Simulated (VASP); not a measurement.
All values below come from PBE GGA, VASP's PBE PAW potentials (set 64) (plane waves; VASP 6.6.1).

VASP ran on this input.

### POSCAR
```
YbN
2.8189210
  1.0000000000   0.0000000000   0.0000000000
  0.0000000000   1.0000000000   0.0000000000
  0.0000000000   0.0000000000   1.0000000000
Yb N
1 1
direct
  0.0000000000   0.0000000000   0.0000000000
  0.5000000000   0.5000000000   0.5000000000
```

**KPOINTS**
```
kpoints
0
gamma
 8 8 8
0 0 0
```

INCAR:
```
SYSTEM = YbN
PREC = Accurate; ENCUT = 800; LREAL = F
LASPH = T
EDIFF = 1E-6; NELM = 100; ALGO = Normal
LMAXMIX = 6
ISMEAR = 0; SIGMA = 0.05
GGA = PE
ISIF = 2
LWAVE = F; LCHARG = F
```

POTCAR, in this order: Yb_2 N (PBE.64 set). Program: vasp_std.

Output

File OSZICAR:
```
       N       E                     dE             d eps       ncg     rms          rms(c)
DAV:   1     0.553897317971E+02    0.55390E+02   -0.84214E+03   716   0.174E+03
DAV:   2    -0.881078563930E+01   -0.64201E+02   -0.61789E+02   846   0.286E+02
DAV:   3    -0.111863859142E+02   -0.23756E+01   -0.23285E+01   828   0.535E+01
DAV:   4    -0.112169610947E+02   -0.30575E-01   -0.29477E-01   858   0.544E+00
DAV:   5    -0.112172135168E+02   -0.25242E-03   -0.25216E-03   806   0.398E-01    0.224E+01
DAV:   6    -0.104420030253E+02    0.77521E+00   -0.31921E+00   770   0.160E+01    0.171E+01
DAV:   7    -0.104775161875E+02   -0.35513E-01   -0.11108E-01   768   0.347E+00    0.849E+00
DAV:   8    -0.104863482677E+02   -0.88321E-02   -0.17396E-02   784   0.148E+00    0.334E-01
DAV:   9    -0.104860943175E+02    0.25395E-03   -0.24395E-03   802   0.394E-01    0.104E-01
DAV:  10    -0.104860784946E+02    0.15823E-04   -0.23512E-04   756   0.155E-01    0.948E-03
DAV:  11    -0.104860790251E+02   -0.53047E-06   -0.68988E-06   792   0.336E-02
   1 F= -.10486079E+02 E0= -.10483845E+02  d E =-.446796E-02
```

### OUTCAR
```
------------------------ aborting loop because EDIFF is reached ----------------------------------------
  FORCE on cell =-STRESS in cart. coord.  units (eV):
  Direction    XX          YY          ZZ          XY          YZ          ZX
  --------------------------------------------------------------------------------------
  Total        2.2463543      2.2463543      2.2463543     -0.0000000      0.0000000      0.0000000
  in kB      160.6719742    160.6719742    160.6719742     -0.0000000      0.0000000      0.0000000
  external PRESSURE =     160.6719742 kB  Pullay stress =       0.0000000 kB
  volume of cell :       22.40
      direct lattice vectors                 reciprocal lattice vectors
     2.818921000  0.000000000  0.000000000     0.354745663  0.000000000  0.000000000
     0.000000000  2.818921000  0.000000000     0.000000000  0.354745663  0.000000000
     0.000000000  0.000000000  2.818921000     0.000000000  0.000000000  0.354745663
 POSITION                                       TOTAL-FORCE (eV/Angst)
 -----------------------------------------------------------------------------------
      0.00000      0.00000      0.00000         0.000000      0.000000      0.000000
      1.40946      1.40946      1.40946         0.000000      0.000000      0.000000
 -----------------------------------------------------------------------------------
    total drift:                                0.000000      0.000000      0.000000
  FREE ENERGIE OF THE ION-ELECTRON SYSTEM (eV)
  ---------------------------------------------------
  free  energy   TOTEN  =       -10.4860790251 eV

  energy  without entropy=      -10.4816110622  energy(sigma->0) =      -10.48384504
```
(Selected blocks of OUTCAR.)

The 4f electrons are frozen in the core of the lanthanide potential, so 4f levels, which can set the real gap, and their magnetism are missing. Yb_2 also holds Yb divalent, with a full 4f shell, whereas Yb in YbN is normally trivalent. The N 2p bands are therefore left one electron short, and the energy, pressure and metallic state belong to this imposed valence.

The structure was generated: YbN was put into the CsCl type (Pm-3m), which need not be its known phase. The cell was not relaxed at this level. The run is one of a series of settings (ENCUT = 800 against the base run), some of them coarse on purpose. The electron count is odd and the run is not spin-polarised, which forces a metal.
